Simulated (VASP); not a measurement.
Calculation: LDA (Ceperley-Alder, Perdew-Zunger), VASP's LDA PAW potentials (set 64) (plane waves; VASP).

VASP input:

**INCAR**
```
ALGO  =  Normal
EDIFF  =  1E-6
ENCUT  =  300
ISIF  =  2
ISMEAR  =  0
LASPH  =  T
LCHARG  =  F
LMAXMIX  =  6
LREAL  =  F
LWAVE  =  F
NELM  =  100
PREC  =  Accurate
SIGMA  =  0.272
SYSTEM  =  Cu3Au
```

File POSCAR:
```
Cu3Au
3.8071090
  1.0000000000   0.0000000000   0.0000000000
  0.0000000000   1.0000000000   0.0000000000
  0.0000000000   0.0000000000   1.0000000000
Cu Au
3 1
Cartesian
  0.0000000000   0.5000000000   0.5000000000
  0.5000000000   0.0000000000   0.5000000000
  0.5000000000   0.5000000000   0.0000000000
  0.0000000000   0.0000000000   0.0000000000
```

**KPOINTS**
```
Automatic mesh
0
Gamma
9 9 9
0 0 0
```

POTCAR, in this order: Cu Au (LDA.64 set). Program: vasp_std.

The resulting files:

File OSZICAR:
```
       N       E                     dE             d eps       ncg     rms          rms(c)
DAV:   1     0.296567220377E+03    0.29657E+03   -0.14392E+04  1892   0.177E+03
DAV:   2     0.576643988820E+01   -0.29080E+03   -0.28276E+03  1828   0.371E+02
DAV:   3    -0.205560455509E+02   -0.26322E+02   -0.25041E+02  2416   0.145E+02
DAV:   4    -0.214018844176E+02   -0.84584E+00   -0.83987E+00  2520   0.277E+01
DAV:   5    -0.214113341212E+02   -0.94497E-02   -0.94395E-02  2598   0.255E+00    0.154E+01
DAV:   6    -0.199825141446E+02    0.14288E+01   -0.32154E+01  2078   0.122E+02    0.816E+00
DAV:   7    -0.185220622808E+02    0.14605E+01   -0.83097E+00  2196   0.905E+01    0.444E+00
DAV:   8    -0.185331780055E+02   -0.11116E-01   -0.54908E-01  2298   0.722E+00    0.307E+00
DAV:   9    -0.185360135992E+02   -0.28356E-02   -0.33104E-01  2822   0.131E+01    0.191E+00
DAV:  10    -0.185035743595E+02    0.32439E-01   -0.16260E-01  2876   0.106E+01    0.174E-01
DAV:  11    -0.185045128295E+02   -0.93847E-03   -0.15447E-02  2548   0.143E+00    0.217E-01
DAV:  12    -0.185043512126E+02    0.16162E-03   -0.36438E-04  2768   0.257E-01    0.827E-02
DAV:  13    -0.185043094119E+02    0.41801E-04   -0.22284E-04  2422   0.143E-01    0.200E-02
DAV:  14    -0.185043099606E+02   -0.54865E-06   -0.13258E-05  2194   0.377E-02    0.900E-03
DAV:  15    -0.185043099721E+02   -0.11524E-07   -0.42990E-07  1014   0.766E-03
   1 F= -.18504310E+02 E0= -.18486489E+02  d E =-.356427E-01
```

### OUTCAR
```
------------------------ aborting loop because EDIFF is reached ----------------------------------------
  FORCE on cell =-STRESS in cart. coord.  units (eV):
  Direction    XX          YY          ZZ          XY          YZ          ZX
  --------------------------------------------------------------------------------------
  Total       -5.8342723     -5.8342723     -5.8342723     -0.0000000     -0.0000000      0.0000000
  in kB     -169.3991952   -169.3991952   -169.3991952     -0.0000000     -0.0000000      0.0000000
  external PRESSURE =    -169.3991952 kB  Pullay stress =       0.0000000 kB
  volume of cell :       55.18
      direct lattice vectors                 reciprocal lattice vectors
     3.807109000  0.000000000  0.000000000     0.262666501  0.000000000  0.000000000
     0.000000000  3.807109000  0.000000000     0.000000000  0.262666501  0.000000000
     0.000000000  0.000000000  3.807109000     0.000000000  0.000000000  0.262666501
  FREE ENERGIE OF THE ION-ELECTRON SYSTEM (eV)
  ---------------------------------------------------
  free  energy   TOTEN  =       -18.5043099721 eV

  energy  without entropy=      -18.4686672494  energy(sigma->0) =      -18.48648861
```
(Selected blocks of OUTCAR.)

At this cut-off the stress carries a Pulay error, which pulls relaxed volumes low.

The structure comes from a computed database's Cu3Au entry; how it stands against other phases isn't given here. The cell was not relaxed at this level. The run is one of a series of settings (GGA removed, POTCAR Cu Au (LDA.64 set) against the base run), some of them coarse on purpose.
